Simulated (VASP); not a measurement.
All values below come from LDA (Ceperley-Alder, Perdew-Zunger), VASP's LDA PAW potentials (set 64) (plane waves; VASP).

VASP input:

### KPOINTS
```
K-points
0
gamma
  7 7 7
```

KPOINTS_OPT:
```
k-points along high-symmetry lines
16
Line-mode
Reciprocal
  0.000000   0.000000   0.000000 ! GAMMA
  0.500000   0.000000   0.500000 ! X

  0.500000   0.000000   0.500000 ! X
  0.625000   0.250000   0.625000 ! U

  0.375000   0.375000   0.750000 ! K
  0.000000   0.000000   0.000000 ! GAMMA

  0.000000   0.000000   0.000000 ! GAMMA
  0.500000   0.500000   0.500000 ! L

  0.500000   0.500000   0.500000 ! L
  0.500000   0.250000   0.750000 ! W

  0.500000   0.250000   0.750000 ! W
  0.500000   0.000000   0.500000 ! X
```

### INCAR
```
! general
SYSTEM  =  Mg2Si
PREC    =  Accurate
ENCUT   =  400
LREAL   =  .False.   ! projection in real space or not
LASPH   =  .True.   ! aspherical one-centre terms

! electronic loop
EDIFF   =  1E-7
NELM    =  100
ALGO    =  Normal   ! blocked Davidson

! smearing
ISMEAR  =  0   ! Gaussian
SIGMA   =  0.05   ! width (eV)

! ions
ISIF    =  2

! output
LWAVE   =  .True.
LCHARG  =  .False.
LORBIT  =  11   ! lm-projected
```

**POSCAR**
```
Mg2Si
1
    0.0000000000     3.0935978319     3.0935978319
    3.0935978319     0.0000000000     3.0935978319
    3.0935978319     3.0935978319     0.0000000000
Mg Si
2 1
Direct
  0.2500000000   0.2500000000   0.2500000000
  0.7500000000   0.7500000000   0.7500000000
  0.0000000000   0.0000000000   1.0000000000
```

POTCAR, in this order: Mg Si (LDA.64 set). Program: vasp_std.

Output of the run:

**OSZICAR**
```
       N       E                     dE             d eps       ncg     rms          rms(c)
DAV:   1     0.286407326981E+01    0.28641E+01   -0.23159E+03   320   0.573E+02
DAV:   2    -0.104371250929E+02   -0.13301E+02   -0.12557E+02   472   0.624E+01
DAV:   3    -0.107387360216E+02   -0.30161E+00   -0.30161E+00   464   0.103E+01
DAV:   4    -0.107395395947E+02   -0.80357E-03   -0.80357E-03   480   0.673E-01
DAV:   5    -0.107395409208E+02   -0.13260E-05   -0.13260E-05   448   0.219E-02    0.374E+00
DAV:   6    -0.102019171417E+02    0.53762E+00   -0.13081E+00   344   0.482E+00    0.208E+00
DAV:   7    -0.101177097057E+02    0.84207E-01   -0.40670E-01   424   0.282E+00    0.983E-01
DAV:   8    -0.101131067971E+02    0.46029E-02   -0.10142E-02   368   0.740E-01    0.194E-01
DAV:   9    -0.101130487287E+02    0.58068E-04   -0.25788E-04   456   0.942E-02    0.109E-01
DAV:  10    -0.101130565352E+02   -0.78064E-05   -0.46724E-05   432   0.372E-02    0.542E-02
DAV:  11    -0.101130557228E+02    0.81232E-06   -0.36607E-06   400   0.106E-02    0.123E-02
DAV:  12    -0.101130557033E+02    0.19500E-07   -0.46648E-07   448   0.360E-03
   1 F= -.10113056E+02 E0= -.10113049E+02  d E =-.130156E-04
       N       E                     dE             ncg
       N       E                     dE             ncg
       N       E                     dE             ncg
       N       E                     dE             ncg
       N       E                     dE             ncg
```

File OUTCAR:
```
------------------------ aborting loop because EDIFF is reached ----------------------------------------
  FORCE on cell =-STRESS in cart. coord.  units (eV):
  Direction    XX          YY          ZZ          XY          YZ          ZX
  --------------------------------------------------------------------------------------
  Total        0.7210684      0.7210684      0.7210684      0.0000000      0.0000000     -0.0000000
  in kB       19.5103704     19.5103704     19.5103704      0.0000000      0.0000000     -0.0000000
  external PRESSURE =      19.5103704 kB  Pullay stress =       0.0000000 kB
  volume of cell :       59.21
      direct lattice vectors                 reciprocal lattice vectors
     0.000000000  3.093597832  3.093597832    -0.161624111  0.161624111  0.161624111
     3.093597832  0.000000000  3.093597832     0.161624111 -0.161624111  0.161624111
     3.093597832  3.093597832  0.000000000     0.161624111  0.161624111 -0.161624111
  FREE ENERGIE OF THE ION-ELECTRON SYSTEM (eV)
  ---------------------------------------------------
  free  energy   TOTEN  =       -10.1130557033 eV

  energy  without entropy=      -10.1130426878  energy(sigma->0) =      -10.11304920

 total charge

# of ion       s       p       d       tot
------------------------------------------
    1        0.194   0.164   0.028   0.386
    2        0.194   0.164   0.028   0.386
    3        0.763   1.000   0.000   1.763
--------------------------------------------------
tot          1.151   1.328   0.057   2.536
```
(Selected blocks of OUTCAR.)

The compound is Mg2Si in the antifluorite structure. This cell is one point of a volume scan, at 0.97 of the reference volume.
